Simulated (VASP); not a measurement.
# Germanene 3 layers, AB in VASP

Wanted: how germanene 3 layers, AB relaxes, and what it costs to take an electron out.

Calculated with VASP 6.6.1; PBE; plane waves and PAW (Ge).

**1. The structure**

The cell holds 6 atoms: 6 Ge. Cell: a = 4.060 Å, b = 4.060 Å, c = 26.070 Å, α = 90.0°, β = 90.0°, γ = 120.0°. Vacuum lies along c.

As a file:

```
Ge
1.0
     4.06000    0.00000    0.00000
    -2.03000    3.51606    0.00000
     0.00000    0.00000   26.07000
Ge
6
Cartesian
  2.0300 1.1720 9.0000
  0.0000 2.3440 9.6900
  0.0000 0.0000 12.6900
  2.0300 1.1720 13.3800
  2.0300 1.1720 16.3800
  0.0000 2.3440 17.0700
```

**2. Surface relaxation**

The sheet's cell relaxes in its plane with the atoms, while the vacuum is kept.

Contents of INCAR:

```
SYSTEM = Ge
PREC = Normal
ENCUT = 400
EDIFF = 1E-05
NELM = 120
ISMEAR = -1
SIGMA = 0.05
LREAL = .FALSE.
ALGO = Fast
GGA = PE
NBANDS = 18
LORBIT = 11
LWAVE = .FALSE.
LCHARG = .FALSE.
KPAR = 2
LASPH = .TRUE.
IBRION = 2
NSW = 40
ISIF = 3
EDIFFG = -0.02
POTIM = 0.4
IDIPOL = 3
LDIPOL = .TRUE.
DIPOL = 0.5 0.5 0.5
LATTICE_CONSTRAINTS = .TRUE. .TRUE. .FALSE.
```

Contents of POSCAR:

```
Ge
1.0
    4.0600000000      0.0000000000      0.0000000000
   -2.0300000000      3.5160631394      0.0000000000
    0.0000000000      0.0000000000     26.0700000000
Ge
6
Direct
    0.6666666667      0.3333333333      0.3452243959
    0.3333333333      0.6666666667      0.3716915995
    0.0000000000      0.0000000000      0.4867663982
    0.6666666667      0.3333333333      0.5132336018
    0.6666666667      0.3333333333      0.6283084005
    0.3333333333      0.6666666667      0.6547756041
```

Contents of KPOINTS:

```
Automatic mesh
0
Gamma
12 12 1
0 0 0
```

The projector-augmented-wave data sets are Ge (PBE family, release 64).

The run is started by

```console
$ mpirun -np 2 vasp_std
```

Log:

```text
[banner, memory and clock lines left out]
running    2 mpi-ranks, on    1 nodes
 distrk:  each k-point on    1 cores,    2 groups
 distr:  one band on    1 cores,    1 groups

 POSCAR found type information on POSCAR Ge
 POSCAR found :  1 types and       6 ions
 LDA part: xc-table for (Slater+PW92), standard interpolation
 POSCAR, INCAR and KPOINTS ok, starting setup
 FFT: planning ... GRIDC
 FFT: planning ... GRID_SOFT
 FFT: planning ... GRID
 WAVECAR not read
 entering main loop
       N       E                     dE             d eps       ncg     rms          rms(c)
DAV:   1     0.116863250432E+03    0.11686E+03   -0.65565E+03   684   0.767E+02
DAV:   2    -0.126786175353E+02   -0.12954E+03   -0.12780E+03  1024   0.140E+02
DAV:   3    -0.245515835480E+02   -0.11873E+02   -0.11796E+02   862   0.491E+01
DAV:   4    -0.248257503506E+02   -0.27417E+00   -0.27351E+00   902   0.864E+00
DAV:   5    -0.248320727459E+02   -0.63224E-02   -0.63213E-02   954   0.124E+00    0.458E+00
RMM:   6    -0.246487504352E+02    0.18332E+00   -0.13036E-01   684   0.149E+00    0.279E+00
RMM:   7    -0.249351005913E+02   -0.28635E+00   -0.45230E-01   706   0.237E+00    0.165E+00
RMM:   8    -0.245306851805E+02    0.40442E+00   -0.18094E-01   692   0.138E+00    0.231E-01
RMM:   9    -0.245308609681E+02   -0.17579E-03   -0.16043E-02   717   0.581E-01    0.147E-01
RMM:  10    -0.245304973135E+02    0.36365E-03   -0.60852E-03   701   0.317E-01    0.554E-02
RMM:  11    -0.245302600101E+02    0.23730E-03   -0.11114E-03   717   0.150E-01    0.305E-02
RMM:  12    -0.245301872935E+02    0.72717E-04   -0.69474E-04   685   0.105E-01    0.223E-02
RMM:  13    -0.245303133630E+02   -0.12607E-03   -0.21932E-04   701   0.533E-02    0.139E-02
RMM:  14    -0.245306152289E+02   -0.30187E-03   -0.10944E-04   627   0.408E-02    0.666E-03
RMM:  15    -0.245307754081E+02   -0.16018E-03   -0.35746E-05   509   0.227E-02    0.438E-03
RMM:  16    -0.245308972975E+02   -0.12189E-03   -0.19092E-05   488   0.165E-02    0.210E-03
RMM:  17    -0.245309137431E+02   -0.16446E-04   -0.33428E-06   375   0.670E-03    0.135E-03
RMM:  18    -0.245309349078E+02   -0.21165E-04   -0.57367E-06   359   0.684E-03    0.899E-04
RMM:  19    -0.245309459001E+02   -0.10992E-04   -0.51558E-07   251   0.399E-03    0.442E-04
RMM:  20    -0.245309564728E+02   -0.10573E-04   -0.57593E-07   239   0.405E-03    0.402E-04
RMM:  21    -0.245309633709E+02   -0.68981E-05   -0.55048E-07   232   0.390E-03
   1 F= -.24530963E+02 E0= -.24527166E+02  d E =-.245310E+02
 curvature:   0.00 expect dE= 0.000E+00 dE for cont linesearch  0.000E+00
 trial: gam= 0.00000 g(F)=  0.459E-01 g(S)=  0.442E-02 ort = 0.000E+00 (trialstep = 0.100E+01)
 search vector abs. value=  0.503E-01
 bond charge predicted
       N       E                     dE             d eps       ncg     rms          rms(c)
DAV:   1    -0.245704697818E+02   -0.39513E-01   -0.52321E-01   738   0.349E+00    0.223E-01
RMM:   2    -0.245727694357E+02   -0.22997E-02   -0.28011E-02   684   0.805E-01    0.139E-01
RMM:   3    -0.245737288574E+02   -0.95942E-03   -0.47252E-03   694   0.331E-01    0.145E-01
RMM:   4    -0.245722649566E+02    0.14639E-02   -0.11703E-03   711   0.156E-01    0.474E-02
RMM:   5    -0.245722124503E+02    0.52506E-04   -0.30211E-04   713   0.842E-02    0.103E-02
RMM:   6    -0.245722145818E+02   -0.21316E-05   -0.47049E-05   574   0.344E-02
   2 F= -.24572215E+02 E0= -.24568064E+02  d E =-.412512E-01
[... from here on, the cycles between the ionic steps are left out ...]
   3 F= -.24599458E+02 E0= -.24594075E+02  d E =-.684945E-01
   4 F= -.24627302E+02 E0= -.24620544E+02  d E =-.278446E-01
   5 F= -.24638501E+02 E0= -.24629989E+02  d E =-.390428E-01
   6 F= -.24643181E+02 E0= -.24634724E+02  d E =-.468075E-02
   7 F= -.24654241E+02 E0= -.24646014E+02  d E =-.157402E-01
   8 F= -.24661624E+02 E0= -.24654020E+02  d E =-.231233E-01
   9 F= -.24665296E+02 E0= -.24658403E+02  d E =-.367189E-02
  10 F= -.24665323E+02 E0= -.24658406E+02  d E =-.369920E-02
  11 F= -.24666197E+02 E0= -.24659826E+02  d E =-.873460E-03
  12 F= -.24667129E+02 E0= -.24660531E+02  d E =-.180557E-02
  13 F= -.24668265E+02 E0= -.24661630E+02  d E =-.113665E-02
  14 F= -.24670281E+02 E0= -.24663510E+02  d E =-.315199E-02
  15 F= -.24670513E+02 E0= -.24663669E+02  d E =-.338422E-02
  16 F= -.24670948E+02 E0= -.24664065E+02  d E =-.435055E-03
  17 F= -.24672097E+02 E0= -.24665122E+02  d E =-.158424E-02
  18 F= -.24673679E+02 E0= -.24666506E+02  d E =-.316604E-02
  19 F= -.24673874E+02 E0= -.24666295E+02  d E =-.336096E-02
  20 F= -.24674286E+02 E0= -.24666883E+02  d E =-.377315E-02
  21 F= -.24675599E+02 E0= -.24668026E+02  d E =-.131254E-02
  22 F= -.24678711E+02 E0= -.24670614E+02  d E =-.442540E-02
  23 F= -.24681331E+02 E0= -.24672245E+02  d E =-.704538E-02
  24 F= -.24683060E+02 E0= -.24673833E+02  d E =-.172893E-02
  25 F= -.24684987E+02 E0= -.24675416E+02  d E =-.365511E-02
  26 F= -.24685937E+02 E0= -.24676292E+02  d E =-.950008E-03
  27 F= -.24687523E+02 E0= -.24677598E+02  d E =-.253594E-02
  28 F= -.24687647E+02 E0= -.24677633E+02  d E =-.266073E-02
  29 F= -.24688280E+02 E0= -.24678242E+02  d E =-.632804E-03
  30 F= -.24689430E+02 E0= -.24679414E+02  d E =-.178298E-02
  31 F= -.24688216E+02 E0= -.24678473E+02  d E =-.568695E-03
  32 F= -.24689574E+02 E0= -.24679599E+02  d E =-.192643E-02
  33 F= -.24690110E+02 E0= -.24680236E+02  d E =-.536020E-03
  34 F= -.24690334E+02 E0= -.24680592E+02  d E =-.760255E-03
  35 F= -.24690328E+02 E0= -.24680581E+02  d E =-.754238E-03
  36 F= -.24690421E+02 E0= -.24680679E+02  d E =-.934505E-04
 ZBRENT: can't locate minimum, use default step
 trial-energy change:   -0.000093  1 .order   -0.000090   -0.000099   -0.000081
 step:   3.3832(harm=  4.7223)  dis= 0.00414  next Energy=   -24.690604 (dE=-0.276E-03)
 bond charge predicted
       N       E                     dE             d eps       ncg     rms          rms(c)
DAV:   1    -0.246905781354E+02   -0.16220E-03   -0.83901E-03   684   0.444E-01    0.212E-02
RMM:   2    -0.246906286330E+02   -0.50498E-04   -0.52761E-04   681   0.114E-01    0.867E-03
RMM:   3    -0.246906413241E+02   -0.12691E-04   -0.69720E-05   544   0.448E-02    0.822E-03
RMM:   4    -0.246906387536E+02    0.25704E-05   -0.14492E-05   429   0.191E-02
  37 F= -.24690639E+02 E0= -.24680904E+02  d E =-.310782E-03
 curvature:  -2.29 expect dE=-0.971E-04 dE for cont linesearch -0.703E-04
 trial: gam=-0.17065 g(F)=  0.336E-04 g(S)=  0.881E-05 ort = 0.629E-04 (trialstep = 0.135E+01)
 search vector abs. value=  0.247E-04
 reached required accuracy - stopping structural energy minimisation
```

It took 3.9 min on 2 MPI ranks of Intel Xeon 6975P-C (Granite Rapids), shared host; peak memory 0.52 GiB.

Lines that name or quote the potential files are left out of all logs, and their timing lines are given in words.

OUTCAR, selected parts (step 2):

```text
ion  position               nearest neighbor table
   1  0.667  0.333  0.345-   2 2.44   2 2.44   2 2.44
   2  0.333  0.667  0.372-   1 2.44   1 2.44   1 2.44
   3  0.000  0.000  0.487-   4 2.44   4 2.44   4 2.44
   4  0.667  0.333  0.513-   3 2.44   3 2.44   3 2.44
   5  0.667  0.333  0.628-   6 2.44   6 2.44   6 2.44
   6  0.333  0.667  0.655-   5 2.44   5 2.44   5 2.44

  LATTYP: Found a hexagonal cell.
 ALAT       =     4.0600000000
 C/A-ratio  =     6.4211822660

 Subroutine GETGRP returns: Found  6 space group operations
 (whereof  6 operations were pure point group operations)

The static configuration has the point symmetry C_3v.

 Found     19 irreducible k-points:

   k-points           NKPTS =     19   k-points in BZ     NKDIM =     19   number of bands    NBANDS=     18

   dimension x,y,z NGX =    20 NGY =   20 NGZ =  128
   dimension x,y,z NGXF=    40 NGYF=   40 NGZF=  256

   ENCUT  =  400.0 eV  29.40 Ry    5.42 a.u.   6.62  6.62 42.51*2*pi/ulx,y,z

   NELECT =      24.0000    total number of electrons

 k-points in reciprocal lattice and weights: Automatic mesh
   0.00000000  0.00000000  0.00000000       0.007
   0.08333333  0.00000000  0.00000000       0.042
   0.16666667  0.00000000  0.00000000       0.042
   0.25000000  0.00000000  0.00000000       0.042
   0.33333333  0.00000000  0.00000000       0.042
   0.41666667  0.00000000  0.00000000       0.042
   0.50000000  0.00000000  0.00000000       0.021
   0.08333333  0.08333333  0.00000000       0.042
   0.16666667  0.08333333  0.00000000       0.083
[...]
0.33333333  0.25000000  0.00000000       0.083
   0.33333333  0.33333333  0.00000000       0.014

 dipolmoment           0.000000      0.000000      0.003879 electrons x Angstroem

 average (electrostatic) potential at core
       1 -38.1424       2 -38.1002       3 -38.1044       4 -38.0551       5 -38.0413
       6 -38.0456

 E-fermi :  -1.6657

 k-point     1 :       0.0000    0.0000    0.0000
  band No.  band energies     occupation
    ...
      6      -3.5793      2.00000
      7      -2.1738      1.99992
      8      -2.1738      1.99992
      9      -1.9744      1.99584
     10      -1.9744      1.99584
     11      -1.6068      0.47054
     12      -1.6068      0.47053
     13      -1.1744      0.00011
     14      -0.8781      0.00000
     15      -0.3599      0.00000
    ...

 k-point     2 :       0.0833    0.0000    0.0000
  band No.  band energies     occupation
    ...
      8      -2.7709      2.00000
      9      -2.3754      2.00000
     10      -2.1278      1.99981
     11      -1.9997      1.99749
     12      -1.7095      1.41171
     13      -0.3418      0.00000
     14      -0.1458      0.00000
     15      -0.0438      0.00000
     16       0.2627      0.00000
     17       1.2055      0.00000
    ...

 k-point     3 :       0.1667    0.0000    0.0000
  band No.  band energies     occupation
    ...
      8      -3.5905      2.00000
      9      -2.7931      2.00000
     10      -2.4853      2.00000
     11      -2.1379      1.99984
     12      -1.9973      1.99737
     13      -0.5188      0.00000
     14       0.1023      0.00000
     15       0.5060      0.00000
     16       0.6573      0.00000
     17       1.6525      0.00000
    ...

  Total        0.0261699      0.0261699     -0.1263577     -0.0000000      0.0000000      0.0000000
  in kB        0.1128741      0.1128741     -0.5449956     -0.0000000      0.0000000      0.0000000
  external PRESSURE =      -0.1064158 kB  Pullay stress =       0.0000000 kB

  energy-cutoff  :      400.00
  volume of cell :      371.47
      direct lattice vectors                 reciprocal lattice vectors
     4.056240850 -0.000000000  0.000000000     0.246533684  0.142336289  0.000000000
    -2.028120425  3.512807620  0.000000000     0.000000000  0.284672578  0.000000000
     0.000000000  0.000000000 26.070000000     0.000000000  0.000000000  0.038358266

 POSITION                                       TOTAL-FORCE (eV/Angst)
 -----------------------------------------------------------------------------------
      2.02812      1.17094      9.24888         0.000000      0.000000     -0.003395
     -0.00000      2.34187     10.03056         0.000000     -0.000000      0.007566
     -0.00000      0.00000     12.57287        -0.000000      0.000000      0.014457
      2.02812      1.17094     13.45096         0.000000      0.000000      0.011152
      2.02812      1.17094     16.05108        -0.000000      0.000000     -0.011273
     -0.00000      2.34187     16.85565         0.000000     -0.000000     -0.018506
 -----------------------------------------------------------------------------------
    total drift:                                0.000000     -0.000000      0.000704

  FREE ENERGIE OF THE ION-ELECTRON SYSTEM (eV)
  ---------------------------------------------------
  free  energy   TOTEN  =       -24.6906387536 eV

  energy  without entropy=      -24.6711694085  energy(sigma->0) =      -24.68090408

 reached required accuracy - stopping structural energy minimisation

 vacuum level on the upper side and lower side of the slab         2.877         2.768

 total charge
# of ion       s       p       d       tot
------------------------------------------
    1        1.197   1.081   0.043   2.322
    2        1.184   1.099   0.048   2.330
    3        1.193   1.064   0.045   2.302
    4        1.171   1.130   0.053   2.354
    5        1.159   1.162   0.055   2.376
    6        1.195   1.088   0.041   2.324
--------------------------------------------------
tot          7.099   6.623   0.285  14.008

[... 3 further parts left out ...]
```

The data set Ge keeps the semicore shell frozen, which is cheaper and a little less accurate. The run keeps the 6 symmetry operations of its start, so it cannot find a distortion of lower symmetry.

Step by step (22 of 37):

| step | energy less that of the first step (eV) | largest force (eV/Å) | pressure (GPa) | volume (Å³) |
| --- | --- | --- | --- | --- |
| 1 | 0.0000 | 0.7663 | 0.08 | 372.15 |
| 3 | -0.0685 | 0.2674 | -0.69 | 379.96 |
| 4 | -0.0963 | 0.2218 | -0.48 | 374.91 |
| 6 | -0.1122 | 0.2146 | -0.18 | 369.00 |
| 8 | -0.1307 | 0.1864 | -0.02 | 370.10 |
| 10 | -0.1344 | 0.1133 | -0.16 | 373.61 |
| 11 | -0.1352 | 0.1107 | 0.07 | 371.50 |
| 13 | -0.1373 | 0.0719 | -0.05 | 372.73 |
| 15 | -0.1395 | 0.1208 | -0.16 | 374.25 |
| 16 | -0.1400 | 0.1211 | -0.16 | 374.06 |
| 18 | -0.1427 | 0.1373 | -0.07 | 372.34 |
| 20 | -0.1433 | 0.1498 | 0.00 | 371.08 |
| 22 | -0.1477 | 0.0958 | -0.06 | 371.20 |
| 23 | -0.1504 | 0.1134 | -0.16 | 371.37 |
| 25 | -0.1540 | 0.0565 | 0.07 | 368.01 |
| 27 | -0.1566 | 0.0681 | 0.01 | 369.13 |
| 28 | -0.1567 | 0.0848 | 0.00 | 369.43 |
| 30 | -0.1585 | 0.0543 | -0.08 | 371.37 |
| 32 | -0.1586 | 0.0540 | -0.11 | 372.10 |
| 34 | -0.1594 | 0.0291 | -0.03 | 371.49 |
| 35 | -0.1594 | 0.0300 | -0.03 | 371.47 |
| 37 | -0.1597 | 0.0185 | -0.01 | 371.47 |

| cell as run | before | after | change |
| --- | --- | --- | --- |
| a (Å) | 4.060 | 4.056 | -0.1 % |
| b (Å) | 4.060 | 4.056 | -0.1 % |

The atoms that moved most (Å, along periodic axes as changes of fractional coordinates times the final cell, across vacuum about the mean position):

| atom | dx | dy | dz | length |
| --- | --- | --- | --- | --- |
| Ge2 | 0.000 | 0.000 | 0.341 | 0.341 |
| Ge5 | 0.000 | 0.000 | -0.329 | 0.329 |
| Ge1 | 0.000 | 0.000 | 0.249 | 0.249 |
| Ge6 | 0.000 | 0.000 | -0.214 | 0.214 |
| Ge3 | 0.000 | 0.000 | -0.117 | 0.117 |
| Ge4 | 0.000 | 0.000 | 0.071 | 0.071 |

The relaxed structure:

```xyz
6
Lattice="4.0562 0.0000 0.0000 -2.0281 3.5128 0.0000 0.0000 0.0000 26.0700" Properties=species:S:1:pos:R:3
Ge    2.0281    1.1709    9.2489
Ge    0.0000    2.3419   10.0306
Ge    0.0000    0.0000   12.5729
Ge    2.0281    1.1709   13.4510
Ge    2.0281    1.1709   16.0511
Ge    0.0000    2.3419   16.8557
```

Numbers from this step:

* electronic cycles: 208
* electrons: 24
* free energy (TOTEN): -24.69 eV
* energy at zero smearing: -24.68 eV
* Fermi energy: -1.666 eV
* metallic: yes
* dipole moment: 0, 0, 0.003879 e·Å

The run ended after 37 ionic steps, 0.160 eV below its first step, once forces and stress met EDIFFG = -0.02.

(Part 1 of 3 ends here.)

[Lines on the potential files, build, host, timing and source positions are cut from VASP's logs without a mark.]

[Logs are printed without paths, hosts, clocks, repeated set-up lines and the standing remarks that a program may print on its own settings, such as how far it seeks lower states.]

[Hosts, paths, dates, database ids (printed as entryN), source tags and the programs' standing remarks are cut or masked in the printed files.]

[Runs that stopped without an error message from VASP are left out.]

[In band tables of VASP the shares of atoms and orbitals are scaled to a sum of 1 inside the atoms' spheres.]
